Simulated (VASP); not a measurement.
Calculation: r2SCAN meta-GGA, VASP's PBE PAW potentials (set 64) (plane waves; VASP).

VASP input:

INCAR:
```
SYSTEM  =  Ag
PREC  =  Accurate; ENCUT  =  400; LREAL  =  .FALSE.
LASPH  =  .TRUE.
EDIFF  =  1E-8; NELM  =  100; ALGO  =  Normal
LMAXMIX  =  4; LMIXTAU  =  .TRUE.
ISMEAR  =  1; SIGMA  =  0.1
METAGGA  =  R2SCAN
IBRION  =  1; NSW  =  30; ISIF  =  2
EDIFFG  =  -0.001
LWAVE  =  .FALSE.; LCHARG  =  .FALSE.
```

File POSCAR:
```
Ag
1.0
  0.0000000000   2.0504453629   2.0504453629
  2.0504453629   0.0000000000   2.0504453629
  2.0504453629   2.0504453629   0.0000000000
Ag
1
Cartesian
  0.0000000000   0.0000000000   0.0000000000
```

### KPOINTS
```
Automatic mesh
0
Gamma
14 14 14
0 0 0
```

POTCAR, in this order: Ag (PBE.64 set). Program: vasp_std.

The run wrote:

### OSZICAR
```
       N       E                     dE             d eps       ncg     rms          rms(c)
DAV:   1     0.169816249143E+02    0.16982E+02   -0.49264E+03  1944   0.897E+02
DAV:   2    -0.244836637760E+02   -0.41465E+02   -0.39494E+02  1915   0.190E+02
DAV:   3    -0.248254917364E+02   -0.34183E+00   -0.34177E+00  2285   0.211E+01
DAV:   4    -0.248263921464E+02   -0.90041E-03   -0.90040E-03  2116   0.968E-01
DAV:   5    -0.248264014315E+02   -0.92851E-05   -0.92859E-05  2126   0.876E-02    0.591E+00
DAV:   6    -0.212026742701E+02    0.36237E+01   -0.78526E+00  1878   0.320E+01    0.501E+00
DAV:   7    -0.213499777468E+02   -0.14730E+00   -0.52984E-01  1879   0.731E+00    0.245E+00
DAV:   8    -0.213401731985E+02    0.98045E-02   -0.31409E-02  1877   0.167E+00    0.144E-01
DAV:   9    -0.213540426202E+02   -0.13869E-01   -0.29562E-02  1918   0.136E+00    0.174E-01
DAV:  10    -0.213539216932E+02    0.12093E-03   -0.17539E-03  1913   0.522E-01    0.686E-02
DAV:  11    -0.213571832604E+02   -0.32616E-02   -0.53188E-03  1902   0.614E-01    0.632E-02
DAV:  12    -0.213569594090E+02    0.22385E-03   -0.22999E-04  2058   0.151E-01    0.530E-02
DAV:  13    -0.213570746320E+02   -0.11522E-03   -0.17902E-04  1908   0.144E-01    0.235E-02
DAV:  14    -0.213571330360E+02   -0.58404E-04   -0.10713E-04  1936   0.872E-02    0.606E-03
DAV:  15    -0.213571323389E+02    0.69701E-06   -0.47033E-06  1977   0.245E-02    0.147E-03
DAV:  16    -0.213571327399E+02   -0.40098E-06   -0.28026E-07  1903   0.589E-03    0.122E-03
DAV:  17    -0.213571334249E+02   -0.68494E-06   -0.52096E-07  1878   0.813E-03    0.268E-04
DAV:  18    -0.213571333751E+02    0.49716E-07   -0.39425E-08  1973   0.209E-03    0.188E-04
DAV:  19    -0.213571333712E+02    0.39411E-08   -0.11336E-08  1396   0.100E-03
   1 F= -.21357133E+02 E0= -.21356893E+02  d E =-.213571E+02
```

OUTCAR:
```
------------------------ aborting loop because EDIFF is reached ----------------------------------------
  FORCE on cell =-STRESS in cart. coord.  units (eV):
  Direction    XX          YY          ZZ          XY          YZ          ZX
  --------------------------------------------------------------------------------------
  Total        0.0062960      0.0062960      0.0062960     -0.0000000     -0.0000000      0.0000000
  in kB        0.5850626      0.5850626      0.5850626     -0.0000000     -0.0000000      0.0000000
  external PRESSURE =       0.5850626 kB  Pullay stress =       0.0000000 kB
  volume of cell :       17.24
      direct lattice vectors                 reciprocal lattice vectors
     0.000000000  2.050445363  2.050445363    -0.243849463  0.243849463  0.243849463
     2.050445363  0.000000000  2.050445363     0.243849463 -0.243849463  0.243849463
     2.050445363  2.050445363  0.000000000     0.243849463  0.243849463 -0.243849463
 POSITION                                       TOTAL-FORCE (eV/Angst)
 -----------------------------------------------------------------------------------
      0.00000      0.00000      0.00000         0.000000      0.000000      0.000000
 -----------------------------------------------------------------------------------
    total drift:                               -0.000000     -0.000000     -0.000000
  FREE ENERGIE OF THE ION-ELECTRON SYSTEM (eV)
  ---------------------------------------------------
  free  energy   TOTEN  =       -21.3571333712 eV

  energy  without entropy=      -21.3564109761  energy(sigma->0) =      -21.35689257

 reached required accuracy - stopping structural energy minimisation
```
(Selected blocks of OUTCAR.)

File OUTCAR:
```
 val. band max:        8.0034003696   @ k =   0.4286   0.3571   0.0000

 cond. band min:       8.2431492565   @ k =   0.5000   0.0714   0.0000


 Fermi energy:         8.2318363375

 k-point     1 :       0.0000    0.0000    0.0000
  band No.  band energies     occupation
      1       0.4016      2.00000
      2       3.1793      2.00000
      3       3.1793      2.00000
      4       3.1793      2.00000
      5       4.2036      2.00000
      6       4.2036      2.00000
      7      24.9043      0.00000
      8      28.5635      0.00000
      9      28.5635      0.00000

 k-point     2 :       0.0714    0.0000    0.0000
  band No.  band energies     occupation
      1       0.5644      2.00000
      2       3.1442      2.00000
      3       3.2234      2.00000
      4       3.2234      2.00000
      5       4.1877      2.00000
      6       4.1877      2.00000
      7      24.9022      0.00000
      8      27.2464      0.00000
      9      28.6156      0.00000

 k-point     3 :       0.1429    0.0000    0.0000
  band No.  band energies     occupation
      1       1.0154      2.00000
      2       3.0878      2.00000
      3       3.3242      2.00000
      4       3.3242      2.00000
      5       4.1701      2.00000
      6       4.1701      2.00000
      7      23.8300      0.00000
      8      25.9034      0.00000
      9      28.7102      0.00000

 k-point     4 :       0.2143    0.0000    0.0000
  band No.  band energies     occupation
      1       1.5605      2.00000
      2       3.2330      2.00000
      3       3.3871      2.00000
      4       3.3872      2.00000
      5       4.2420      2.00000
      6       4.2420      2.00000
      7      21.1699      0.00000
      8      25.6896      0.00000
      9      28.6625      0.00000

 k-point     5 :       0.2857    0.0000    0.0000
  band No.  band energies     occupation
      1       1.7894      2.00000
      2       3.3466      2.00000
      3       3.3466      2.00000
...
```

The structure comes from a computed database's Ag entry (Fm-3m); how it stands against other phases isn't given here. It was relaxed first. The start is the result of an earlier pass. Silver is a metal: the space between the printed "val. band max" and "cond. band min" comes from the finite k-mesh and isn't a band gap.
